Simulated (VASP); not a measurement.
Given:

```
Sr
1.0
    0.00000     3.00923     3.00923
    2.99418     0.00000     3.00923
    2.99418     3.00923     0.00000
Sr
1
Cartesian
  0.00000   0.00000   0.00000
```

Method: PBE GGA, VASP's PBE PAW potentials (set 64) (plane waves; VASP). Settings: 480 eV cut-off, 8×8×8 Γ-centred mesh, Gaussian smearing of 0.050 eV, potentials Sr_sv.

Problem. What does the run give for the energy per atom (σ→0), band gap (on the k-mesh) with the smallest direct gap where there is one?

Solution. 
The band gap (on the k-mesh) comes out as none (metal, semimetal or under 0.01 eV) and the energy per atom (σ→0) is -1.642 eV/atom.

Only differences to runs with the same potentials and settings are physical.

The compound is Sr in the fcc structure. This cell was strained or had an atom moved on purpose.
